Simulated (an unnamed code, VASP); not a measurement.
# NiO2 (1T-NiO2, 1 layer): VASP beside the unnamed code

Wanted: the spread between two codes on one cell, functional and k mesh. Of the first pair: The structure shown is the start of the unnamed-code relaxation below; VASP solves that cell, so the two are compared at the walk's first step.

Calculated with the unnamed code; plane waves, with VASP 6.6.1 beside it; PBE.

**1. Starting point**

The cell holds 3 atoms: 2 O and 1 Ni. Its edges and angles: a = 2.590 Å, b = 2.590 Å, c = 16.990 Å, α = 90.0°, β = 90.0°, γ = 120.0°. Vacuum lies along c.

**2. The unnamed code: relaxation, PBE**

The unnamed code runs on its default PAW (the set named soft_2) files.

The two programs are compared at the cell with which this relaxation starts, whose forces are those of its first step.

input.yaml

```yaml
crystal:
  lattice:
    - [2.589848, 0.0, 0.0]
    - [-1.294924, 2.2428741599, 0.0]
    - [0.0, 0.0, 16.9898192001]
  atoms:
    - { symbol: O, position: [0.6666666667, 0.3333333333, 0.4414408365] }
    - { symbol: Ni, position: [0.0, 0.0, 0.5] }
    - { symbol: O, position: [0.3333333333, 0.6666666667, 0.5585591635] }
kpoints:
  mp_grid: { grid: [12, 12, 1] }
hamiltonian:
  xc: pbe
scf:
  occupations: { method: fermi_dirac, width: 0.05 }
  convergence: { dr2_threshold: 1.0e-08 }
efield:
  axis: 3
  dipole_correction: true
  ramp_position: 0.97
  ramp_width: 0.04
relax:
  f_tol: 0.01
  cell: { fix: [c, alpha, beta] }
output:
  write_potential: true
  write_density: true
  volumetric_format: npy
```

Run with:

```console
> dft run input.yaml --threads 2 --pin off --max-ram 4096MiB --backend cpu --events-out ev --progress --plain --runs-dir out
```

Numbers of over 12 decimals in the logs are rounded to 6 here.

Output:

```text
Warning: relax.cell: scf.convergence.dr2_threshold = 1e-8 eV is looser than the 3e-10 eV advised for a relaxation that steers and ends on the stress (1e-10 eV for each atom of the cell: 3). What an SCF threshold leaves in a stress goes as its square root, and in the free energy as the threshold itself, and one threshold admits the most on a small cell: [figures from the program's tests cut] Set scf.convergence.dr2_threshold to 3e-10 eV or tighter. The threshold is an SCF's pass mark: one that does not reach it within its budget of iterations ends unconverged, or closes short of it on a stop that the run arms, and scf.convergence.dr2_threshold's page says what that costs each kind of run
Engine: dft, aarch64-unknown-linux-gnu
Pseudopotentials: kind: paw
Pseudopotential: O, paw, valence charge 6, recommended cutoff 420 eV (normal), O.paw
Pseudopotential: Ni, paw, valence charge 18, recommended cutoff 420 eV (normal), Ni.paw
Functional definition: PBE
  parameter kappa = 0.804
  parameter beta = 0.066725
  exchange = pbe_x(kappa = kappa, mu = beta*pi^2/3)
  correlation = pbe_c(beta = beta)
Crystal: 3 atoms, lattice volume = 98.689 Å³
Basis set: ecut = 420 eV, 1995 PW (Γ), exchange–correlation on 36×36×240 points (8 copies of the dense FFT grid, shifted against one another)
Bands: 19, of which v1, the nominal top of the filled ones, is band 15 counted from 1 (14 counted from 0)
Symmetry: 6 space group operations
k-points: 19 of 144 (time reversal used)
Non-local potential: O, projectors of the file, l = 0: 2, l = 1: 2, l = 2: 1
Non-local potential: Ni, projectors of the file, l = 0: 3, l = 1: 2, l = 2: 3, l = 3: 1
PAW form: soft (Blöchl's): semilocal exchange-correlation on the pseudo side does not see the compensation charge
PAW one-centre angular grid: O, 110 points (default); XC on 64 Gauss nodes
PAW one-centre angular grid: Ni, 590 points (default); XC on 64 Gauss nodes
Initial density: superposition of atomic densities (neutral atoms: chi_scale 0, normalization atom), corrected by the library's trained network
Initial wavefunctions: pseudopotential atomic-orbital guess
Functional: x = pbe(κ = 0.804, μ = 0.219515), c = pbe(β = 0.066725)
SCF iter   1: F=—  HF=-6971.094898 eV  |F-HF|=—  |Δ(HF+E_count)|=         —  Δρ=7.59e-3  dr2=3.12e-2  ethr=1.77e-3  p=0.000 e·Å  D=1.00e-4 V/Å  ΔV_dip=-0.00 eV  dr2_dipole=8.54e-9  V_vac-E_F(+/−)=7.60/7.61 eV  ⟨swp⟩=8.1  Hψ=2129  notcnv=0
efield: sawtooth ramp at fractional position 0.9700 (set: `efield.ramp_position`, or a place that a band, a saddle search or an elastic batch's reference lends), width 0.0400; the density the first Hamiltonian is built on has a dipole p = 0.000 e·Å; the dipole correction subtracts the counter field D = 1.00e-4 V/Å, which shifts the + side's vacuum level by -0.00 eV against the − side's; the planar-averaged density in the ramp window peaks in size at 4.4e-5 e/Å³
preconditioner: auto → none  [insulator: Δε(μ)=1.811 eV  Ē_g=12.916 eV  σ=0.050 eV  W_gap=1.00  n_scr=12 (ndim 8)  ℏωp=17.5 eV  f_vac=0.730  D(μ)=0.00/eV (n_scr^D=0)  ε∞_Penn≈2.8]
SCF iter   2: F=—  HF=-6971.120629 eV  |F-HF|=—  |Δ(HF+E_count)|=   2.57e-2  Δρ=1.77e-2  dr2=2.37e-1  ethr=1.04e-4  p=0.000 e·Å  D=1.19e-5 V/Å  ΔV_dip=-0.00 eV  dr2_dipole=4.00e-8  V_vac-E_F(+/−)=7.72/7.72 eV  ⟨swp⟩=4.2  Hψ=1104  notcnv=0
SCF iter   3: F=—  HF=-6971.092125 eV  |F-HF|=—  |Δ(HF+E_count)|=   2.85e-2  Δρ=3.42e-3  dr2=6.41e-3  ethr=1.04e-4  p=0.000 e·Å  D=6.66e-5 V/Å  ΔV_dip=-0.00 eV  dr2_dipole=9.55e-8  V_vac-E_F(+/−)=7.44/7.44 eV  ⟨swp⟩=2.3  Hψ=679  notcnv=0
SCF iter   4: F=—  HF=-6971.091677 eV  |F-HF|=—  |Δ(HF+E_count)|=   4.47e-4  Δρ=5.09e-4  dr2=1.60e-4  ethr=2.14e-5  p=-0.000 e·Å  D=-3.17e-4 V/Å  ΔV_dip=0.01 eV  dr2_dipole=4.71e-6  V_vac-E_F(+/−)=7.37/7.37 eV  ⟨swp⟩=2.4  Hψ=643  notcnv=0
SCF iter   5: F=—  HF=-6971.091804 eV  |F-HF|=—  |Δ(HF+E_count)|=   1.27e-4  Δρ=7.58e-4  dr2=1.40e-3  ethr=5.34e-7  p=0.001 e·Å  D=1.87e-3 V/Å  ΔV_dip=-0.03 eV  dr2_dipole=2.03e-4  V_vac-E_F(+/−)=7.34/7.37 eV  ⟨swp⟩=3.3  Hψ=760  notcnv=0
SCF iter   6: F=—  HF=-6971.091712 eV  |F-HF|=—  |Δ(HF+E_count)|=   9.17e-5  Δρ=2.92e-4  dr2=1.95e-4  ethr=5.34e-7  p=-0.000 e·Å  D=-7.32e-4 V/Å  ΔV_dip=0.01 eV  dr2_dipole=2.77e-5  V_vac-E_F(+/−)=7.36/7.35 eV  ⟨swp⟩=2.1  Hψ=526  notcnv=0
SCF iter   7: F=—  HF=-6971.091700 eV  |F-HF|=—  |Δ(HF+E_count)|=   1.26e-5  Δρ=7.35e-5  dr2=1.20e-5  ethr=5.34e-7  p=-0.000 e·Å  D=-2.08e-4 V/Å  ΔV_dip=0.00 eV  dr2_dipole=1.78e-6  V_vac-E_F(+/−)=7.36/7.35 eV  ⟨swp⟩=1.1  Hψ=362  notcnv=0
[...]
SCF 8 converged in 8 iterations: F = -6971.757567 eV  dr2 = 9.81e-10
relax step   8: F+E_penalty+E_count = -6971.75756666 eV  Δ(F+E_penalty+E_count) = +5.460e-4 eV  max|allowed force component| = 1.631e-3 eV/Å  Δτ_max = 0.0028 Å  P = +0.001 GPa  Ω = 117.044 Å³  energy of the carried Pulay correction = -3.844e-3 eV  fix = [c, alpha, beta]  reactions: c +0.016 GPa  (8 SCF iters, accepted)
iter 1 solved again at ethr=2.02e-6 eV; its pass at ethr=3.10e-3 eV (dr2=6.07e-4 eV) is discarded
SCF iter   1: F=—  HF=-6971.756914 eV  |F-HF|=—  |Δ(HF+E_count)|=         —  Δρ=3.25e-4  dr2=4.65e-6  ethr=2.02e-6  p=-0.000 e·Å  D=-1.41e-5 V/Å  ΔV_dip=0.00 eV  dr2_dipole=9.26e-12  V_vac-E_F(+/−)=7.44/7.44 eV  ⟨swp⟩=3.6  Hψ=3062  notcnv=0
efield: sawtooth ramp at fractional position 0.9700 (set: `efield.ramp_position`, or a place that a band, a saddle search or an elastic batch's reference lends), width 0.0400; the density the first Hamiltonian is built on has a dipole p = -0.000 e·Å; the dipole correction subtracts the counter field D = -1.41e-5 V/Å, which shifts the + side's vacuum level by +0.00 eV against the − side's; the planar-averaged density in the ramp window peaks in size at 2.3e-5 e/Å³
preconditioner: auto → none  [insulator: Δε(μ)=1.302 eV  Ē_g=11.765 eV  σ=0.050 eV  W_gap=1.00  n_scr=10 (ndim 8)  ℏωp=16.1 eV  f_vac=0.737  D(μ)=0.00/eV (n_scr^D=0)  ε∞_Penn≈2.9]
SCF iter   2: F=—  HF=-6971.759822 eV  |F-HF|=—  |Δ(HF+E_count)|=   2.91e-3  Δρ=1.71e-4  dr2=4.91e-6  ethr=1.55e-8  p=-0.000 e·Å  D=-1.68e-5 V/Å  ΔV_dip=0.00 eV  dr2_dipole=7.61e-11  V_vac-E_F(+/−)=7.44/7.44 eV  ⟨swp⟩=3.2  Hψ=851  notcnv=0
SCF iter   3: F=—  HF=-6971.760835 eV  |F-HF|=—  |Δ(HF+E_count)|=   1.01e-3  Δρ=2.38e-4  dr2=4.33e-5  ethr=1.55e-8  p=-0.000 e·Å  D=-9.74e-6 V/Å  ΔV_dip=0.00 eV  dr2_dipole=2.34e-9  V_vac-E_F(+/−)=7.44/7.44 eV  ⟨swp⟩=2.8  Hψ=797  notcnv=0  recentre
SCF iter   4: F=—  HF=-6971.761397 eV  |F-HF|=—  |Δ(HF+E_count)|=   5.62e-4  Δρ=2.40e-5  dr2=9.22e-8  ethr=1.55e-8  p=-0.000 e·Å  D=-2.03e-5 V/Å  ΔV_dip=0.00 eV  dr2_dipole=9.63e-10  V_vac-E_F(+/−)=7.44/7.44 eV  ⟨swp⟩=3.0  Hψ=829  notcnv=0
SCF iter   5: F=—  HF=-6971.761487 eV  |F-HF|=—  |Δ(HF+E_count)|=   8.98e-5  Δρ=1.68e-5  dr2=7.22e-7  ethr=3.07e-10  p=0.000 e·Å  D=2.28e-5 V/Å  ΔV_dip=-0.00 eV  dr2_dipole=9.12e-8  V_vac-E_F(+/−)=7.44/7.44 eV  ⟨swp⟩=3.2  Hψ=771  notcnv=0
SCF iter   6: F=—  HF=-6971.761488 eV  |F-HF|=—  |Δ(HF+E_count)|=   9.30e-7  Δρ=3.72e-6  dr2=2.83e-8  ethr=3.07e-10  p=-0.000 e·Å  D=-2.29e-5 V/Å  ΔV_dip=0.00 eV  dr2_dipole=2.69e-9  V_vac-E_F(+/−)=7.44/7.44 eV  ⟨swp⟩=2.1  Hψ=494  notcnv=0
SCF iter   7: F=-6971.761488 eV  HF=-6971.761488 eV  |F-HF|=7.94e-8  |Δ(HF+E_count)|=   3.48e-7  Δρ=9.01e-7  dr2=8.62e-10  ethr=3.33e-11  p=-0.000 e·Å  D=-1.65e-5 V/Å  ΔV_dip=0.00 eV  dr2_dipole=9.22e-12  V_vac-E_F(+/−)=7.44/7.44 eV  ⟨swp⟩=10.9  Hψ=2804  notcnv=0
SCF 9 converged in 7 iterations: F = -6971.761488 eV  dr2 = 8.62e-10
relax step   9: F+E_penalty+E_count = -6971.76148847 eV  Δ(F+E_penalty+E_count) = -3.922e-3 eV  max|allowed force component| = 1.750e-3 eV/Å  Δτ_max = 0.0000 Å  P = +0.009 GPa  Ω = 117.044 Å³  fix = [c, alpha, beta]  reactions: c +0.002 GPa  stress off target by 1.22e-2 GPa on what of the cell is left free  SCF on the basis re-selected at this cell (its energy is not comparable with the rows above)  (7 SCF iters)
basis re-selected at this cell: Δ(F+E_penalty+E_count) = -3.922e-3 eV, ΔP = +0.008 GPa vs the last step (what re-selecting the basis moved, of the pressure what is left beyond the Pulay correction that the steps carried, after the strain that the cell walked since its last selection, with what the two solves' SCF thresholds leave and, on support functions, any second-order correction that the steps lacked; it is no m [...]
WARN: The output density's exchange-correlation potential varies sharply where the density is thin. Do not read a vacuum level from v_tot or v_xc, or from such a field of the output density. On a cell that repeats whose density bears no net charge and no dipole along the vacuum's axis use v_es (v_loc + v_h of the components); under efield.dipole_correction with no amplitude use v_es + v_field, which holds any externa [...]
SCF converged after 7 iterations
Free energy (F): -6971.761488 eV
Harris-Foulkes:  -6971.761488 eV  (|F-HF|=7.94e-8)
Internal energy: -6971.761488 eV  (E = F + TS)
E sigma→0 (E₀):  -6971.761488 eV
Entropy (-TS):   -0.000001 eV (-0.000 meV/atom)
Fermi energy:    -3.368325 eV
Dipole field:    D = -0.000011 V/Å  (p = -0.000007 e·Å, saw-weighted, corrected)
Work function:   Φ+ = 7.4415 eV   Φ− = 7.4414 eV
Levels:          The Fermi level and band energies are counted from a zero that moves with the ramp; work functions are not
--- Per-component energies (eV) ---
  E_band       = -836.251156
  E_kinetic    = 622.826488
  E_local      = -28800.342486  (includes V_loc(G=0)·N_el)
  E_nonlocal   = 722.059493
  E_hartree    = 13745.129742
  E_xc         = -230.757369
  E_vxc        = -295.510546  (∫ρ·V_xc dr)
  E_paw        = -1934.152185  (= ΣΔE_a)
  E_vpaw       = -575.548590  (= ΣTr[D̂ρ^β])
  E_aug_tail   = 0.004850  (compensation charges beyond the density's cutoff)
  E_efield     = 0.000000  (sawtooth field / dipole correction)
  E_vefield    = 0.000057  (∫n·V_field dr)
  E_ewald      = 8903.469979
  E_smearing   = -0.000001  (= −TS)
  E_closure    = -0.000000  (closes the sum)
  Σ components = -6971.761488   (vs F -6971.761488, Δ=0.00e0)
--- Forces (eV/Å), atoms counted from 1 ---
  atom   1  O      0.00000000     0.00000000    -0.00168089
  atom   2  Ni     0.00000000    -0.00000000    -0.00006591
  atom   3  O      0.00000000    -0.00000000     0.00175130
  max |Σ_I F_I| component: 4.50e-6 eV/Å
--- Stress (GPa, compression-positive) ---
        0.012232       0.000000      -0.000000
       -0.000000       0.012232      -0.000000
       -0.000000      -0.000000       0.002244
  P = ⅓ Tr σ = 0.0089 GPa (0.089 kbar)
--- Band table (eV; the first three rows and the last of 19) ---
  k-point 0: bands = [... 11 lower, -5.2110, -4.9311, -4.9311, -4.1069, -1.6314, -1.6314, 3.2213, 3.7847]
  k-point 1: bands = [... 11 lower, -5.1062, -5.0197, -4.7984, -4.0427, -1.8588, -1.6828, 3.4489, 3.9501]
  k-point 2: bands = [... 11 lower, -5.2404, -4.7153, -4.6415, -4.0489, -2.3774, -1.7874, 4.0643, 4.4351]
  k-point 18: bands = [... 11 lower, -6.6030, -5.6377, -4.6397, -4.6397, -2.3757, -2.3757, 10.3659, 10.3721]
--- Relaxed structure (7 steps of the walk, 7 accepted, 2 SCFs on fresh bases) ---
  F+E_penalty+E_count = -6971.76148847 eV   max|allowed force component| = 1.750e-3 eV/Å   (the final SCF, on the basis selected at the relaxed cell)
  cell:  # Å, volume = 117.0442 Å³
    - [2.820429, 0.0, 0]
    - [-1.410215, 2.442563, 0]
    - [0, 0, 16.9898192001]
  atoms:
    - { symbol: O, position: [0.666667, 0.333333, 0.444544] }
    - { symbol: Ni, position: [0, 0, 0.500000] }
    - { symbol: O, position: [0.333333, 0.666667, 0.555456] }
```

Run time: 38 s. Hardware: 2 threads of Arm Neoverse N1, shared host; peak memory 0.4 GiB.

**3. VASP: single point, PBE, start cell, pair 1**

The same cell, functional, mesh and smearing now go to VASP, with its own data sets.

Lines of VASP's logs that name or quote its potential files are left out.

INCAR

```
SYSTEM = NiO2
PREC = Accurate
ENCUT = 520
EDIFF = 1E-06
NELM = 120
ISMEAR = -1
SIGMA = 0.05
LREAL = .FALSE.
ALGO = Normal
GGA = PE
NBANDS = 17
LASPH = .TRUE.
LORBIT = 11
LWAVE = .FALSE.
LCHARG = .FALSE.
ISIF = 2
LDIPOL = .TRUE.
IDIPOL = 3
DIPOL = 0.5 0.5 0.5
LVHAR = .TRUE.
GGA_COMPAT = .FALSE.
EFERMI = MIDGAP
NELMDL = -8
```

POSCAR

```
NiO2
1.0
    2.5898480000      0.0000000000      0.0000000000
   -1.2949240000      2.2428740000      0.0000000000
    0.0000000000      0.0000000000     16.9898190000
O Ni
2 1
Direct
    0.6666667410      0.3333334820      0.4414408417
    0.3333332590      0.6666665180      0.5585591583
    0.0000000000      0.0000000000      0.5000000294
```

KPOINTS

```
Automatic mesh
0
Gamma
12 12 1
0 0 0
```

PAW data sets: O and Ni (PBE family, release 64).

Run with:

```console
> mpirun -np 1 vasp_std
```

Output:

```text
[banner, memory and clock lines left out]
running    1 mpi-ranks, on    1 nodes
 distrk:  each k-point on    1 cores,    1 groups
 distr:  one band on    1 cores,    1 groups

 POSCAR found type information on POSCAR O Ni
 POSCAR found :  2 types and       3 ions
 LDA part: xc-table for (Slater+PW92), standard interpolation
 POSCAR, INCAR and KPOINTS ok, starting setup
 FFT: planning ... GRIDC
 FFT: planning ... GRID_SOFT
 FFT: planning ... GRID
 WAVECAR not read
 entering main loop
       N       E                     dE             d eps       ncg     rms          rms(c)
DAV:   1     0.196053895182E+03    0.19605E+03   -0.10078E+04   646   0.115E+03
DAV:   2     0.786748918743E+00   -0.19527E+03   -0.18402E+03   839   0.281E+02
DAV:   3    -0.237558250208E+02   -0.24543E+02   -0.24221E+02   717   0.123E+02
DAV:   4    -0.242389768906E+02   -0.48315E+00   -0.48254E+00   825   0.205E+01
DAV:   5    -0.242482846887E+02   -0.93078E-02   -0.93062E-02   817   0.243E+00
DAV:   6    -0.242485535672E+02   -0.26888E-03   -0.26887E-03   865   0.398E-01
DAV:   7    -0.242485642349E+02   -0.10668E-04   -0.10667E-04   919   0.661E-02
DAV:   8    -0.242485645462E+02   -0.31134E-06   -0.31139E-06   637   0.895E-03    0.321E+01
DAV:   9    -0.271806390764E+02   -0.29321E+01   -0.64072E+01   850   0.183E+02    0.429E+01
DAV:  10    -0.172665319304E+02    0.99141E+01   -0.15344E+01   817   0.100E+02    0.115E+01
DAV:  11    -0.168056499365E+02    0.46088E+00   -0.45785E+00   940   0.515E+01    0.653E+00
DAV:  12    -0.168355304753E+02   -0.29881E-01   -0.10354E+00   955   0.259E+01    0.214E+00
DAV:  13    -0.167807065847E+02    0.54824E-01   -0.13393E-01   717   0.105E+01    0.103E+00
DAV:  14    -0.167750881045E+02    0.56185E-02   -0.20509E-02   849   0.206E+00    0.405E-01
[...]
DAV:  18    -0.167744230375E+02   -0.12445E-04   -0.44444E-06   769   0.344E-02    0.125E-02
DAV:  19    -0.167744469371E+02   -0.23900E-04   -0.11157E-05   737   0.105E-01    0.137E-02
DAV:  20    -0.167744576242E+02   -0.10687E-04   -0.28713E-06   626   0.452E-02    0.814E-03
DAV:  21    -0.167744638423E+02   -0.62181E-05   -0.10358E-06   587   0.119E-02    0.169E-03
DAV:  22    -0.167744661966E+02   -0.23543E-05   -0.20225E-07   607   0.595E-03    0.974E-04
DAV:  23    -0.167744676363E+02   -0.14397E-05   -0.10429E-07   572   0.689E-03    0.171E-03
DAV:  24    -0.167744694615E+02   -0.18253E-05   -0.63881E-08   631   0.453E-03    0.443E-04
DAV:  25    -0.167744700808E+02   -0.61924E-06   -0.25296E-08   613   0.138E-03
   1 F= -.16774470E+02 E0= -.16774470E+02  d E =-.744591E-08
```

(Part 1 of 2 ends here.)

[Lines on the potential files, build, host, timing and source positions are cut from VASP's logs without a mark.]

[Logs are printed without paths, hosts, clocks, repeated set-up lines and the standing remarks that a program may print on its own settings, such as how far it seeks lower states.]

[Hosts, paths, dates, database ids (printed as entryN), source tags and the programs' standing remarks are cut or masked in the printed files.]

[VASP runs that did not converge can be left out without a line of their own.]
